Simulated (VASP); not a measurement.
Calculation: PBE GGA, VASP's PBE PAW potentials (set 64) (plane waves; VASP).

A VASP calculation is set up with these files.

POSCAR:
```
B31CN31
1
    7.2488848260     0.0000000000     0.0000000000
    0.0000000000     7.2488848260     0.0000000000
    0.0000000000     0.0000000000     7.2488848260
B N C
31 31 1
Direct
  0.5026565300   0.0045068852   0.0039794669
  0.7494429058   0.2486901388   0.0014399520
  0.7493325885   0.0020437905   0.2481468218
  0.0015979327   0.0008803420   0.0004394535
  0.2544784264   0.2527012928   0.0040053615
  0.4986344628   0.4994273278   0.0014460574
  0.7503125559   0.7507339204   0.9989116035
  0.2546849201   0.0046531266   0.2522957318
  0.7491849546   0.4991448015   0.2427436054
  0.4986212927   0.0019715488   0.4990014411
  0.7491617513   0.2432102175   0.4987951844
  0.7503858122   0.9993621574   0.7502753061
  0.0007640846   0.5003797131   0.9989369942
  0.2508605950   0.7515730508   0.0004324242
  0.0009240288   0.2504033288   0.2500017763
  0.2520649077   0.4993059707   0.2481640679
  0.5004144499   0.7508996844   0.2499790282
  0.0007921861   0.9993934338   0.4998676177
  0.2521003230   0.2485778941   0.4989433587
  0.4932082016   0.4992201420   0.4988116156
  0.7495926640   0.7503749066   0.4990311019
  0.2508490335   0.0008262997   0.7510650375
  0.5004322296   0.2504446658   0.7504861672
  0.7495528046   0.4995745604   0.7498425647
  0.0006924054   0.7506915532   0.2488418661
  0.0004175057   0.4995144099   0.4990842985
  0.2493768017   0.7507539180   0.4998834647
  0.0006870902   0.2492564912   0.7501804229
  0.2493663935   0.5003267917   0.7503291580
  0.4992511032   0.7506564702   0.7501764800
  0.0001213556   0.7501019160   0.7496696274
  0.6382555876   0.1164897847   0.1157812459
  0.8772965049   0.3755120881   0.1221978572
  0.8772312790   0.1226869847   0.3750384919
  0.1267574938   0.1263242622   0.1258852829
  0.3664861429   0.3882020447   0.1158525268
  0.6254844464   0.6272689321   0.1222028854
  0.8774811594   0.8737720695   0.1240005240
  0.3667011901   0.1165695243   0.3877279662
  0.8756228637   0.6255865776   0.3751296467
  0.6255329426   0.1226511323   0.6269047625
  0.8756237319   0.3755737507   0.6251379877
  0.8775640782   0.1244772722   0.8732778593
  0.1237722110   0.6275277804   0.1240187668
  0.3763235847   0.8767211922   0.1258384972
  0.1253119449   0.3751433047   0.3747287097
  0.3726900708   0.6272837848   0.3750286120
  0.6251995338   0.8752912609   0.3747214535
  0.1237636066   0.1244467754   0.6270231880
  0.3726858155   0.3755101179   0.6268724725
  0.6256175914   0.6256401647   0.6251240038
  0.8752750862   0.8743841599   0.6247656316
  0.3762580348   0.1262905861   0.8761955576
  0.6252236149   0.3752426929   0.8747589576
  0.8752297000   0.6252623300   0.8739232991
  0.1239648002   0.8739580418   0.3759567594
  0.1243895158   0.6252466782   0.6248194064
  0.3744647283   0.8737274055   0.6270417003
  0.1238624663   0.3764211879   0.8734759815
  0.3744743300   0.6275280965   0.8732956738
  0.6264054717   0.8739106246   0.8734238774
  0.1256842951   0.8756860658   0.8752540822
  0.6361588810   0.3861775771   0.3857882762
```

### KPOINTS
```
Regular mesh
0
Gamma
1 1 1
0 0 0
```

### INCAR
```
# general
SYSTEM     = B31CN31
PREC       = Normal
ENCUT      = 400   # plane-wave cut-off (eV)
LREAL      = Auto   # projection in real space or not
LASPH      = T   # aspherical one-centre terms
ISYM       = 0
NELECT     = 253.0

# electronic loop
EDIFF      = 1E-6   # SCF stop (eV)
NELM       = 100   # most electronic steps
NELMIN     = 4
ALGO       = Fast   # Davidson, then RMM-DIIS

# smearing
ISMEAR     = 0
SIGMA      = 0.05

# functional
GGA        = PE   # PBE

# spin
ISPIN      = 2
MAGMOM     = 63*0.0159
NUPDOWN    = 1

# output
LWAVE      = T
LCHARG     = F
LORBIT     = 11   # lm-projected

# other
LHYPERFINE = T
```

POTCAR, in this order: B N C (PBE.64 set). Program: vasp_gam. Read from the step before: WAVECAR.

At this cut-off the stress carries a Pulay error, which pulls relaxed volumes low. The cell is charged, with a uniform compensating background. Its total energy and pressure therefore depend on the arbitrary zero of the average potential and on the cell's size, so the pressure isn't the defect's real strain on the crystal. The supercell is sampled at Γ alone, which is coarse: total energies, pressure and levels can be off, energies of defects by several tenths of an eV. NUPDOWN holds the cell moment at 1 μB, so the run doesn't show whether another spin state lies lower. In the spin-down channel, smearing fills two nearly degenerate defect levels fractionally, so a Jahn–Teller distortion with whole occupations may lie lower too.

Q: What does the run give for the energy per atom (σ→0) and pressure?

A: 
```json
{
 "energy per atom (σ→0)": "-8.448 eV/atom",
 "pressure": "2.61 GPa"
}
```

OSZICAR:
```
...
DAV:   1    -0.532246518789E+03   -0.53225E+03   -0.30262E-03   896   0.731E-02    0.341E-01
RMM:   2    -0.532247616913E+03   -0.10981E-02   -0.97823E-03   718   0.164E-01    0.871E-01
RMM:   3    -0.532245994404E+03    0.16225E-02   -0.36704E-03   647   0.123E-01    0.207E-01
RMM:   4    -0.532246053187E+03   -0.58783E-04   -0.79149E-04   707   0.528E-02    0.253E-02
RMM:   5    -0.532246116503E+03   -0.63316E-04   -0.92520E-05   737   0.243E-02    0.268E-02
RMM:   6    -0.532246117219E+03   -0.71662E-06   -0.18346E-05   691   0.978E-03    0.948E-03
RMM:   7    -0.532246117981E+03   -0.76197E-06   -0.38527E-06   558   0.383E-03
   1 F= -.53224612E+03 E0= -.53223202E+03  d E =-.281992E-01  mag=     1.0000
```

The cell is a supercell with a defect, built from BN (zinc blende): C_N-vac_B, charge -1.
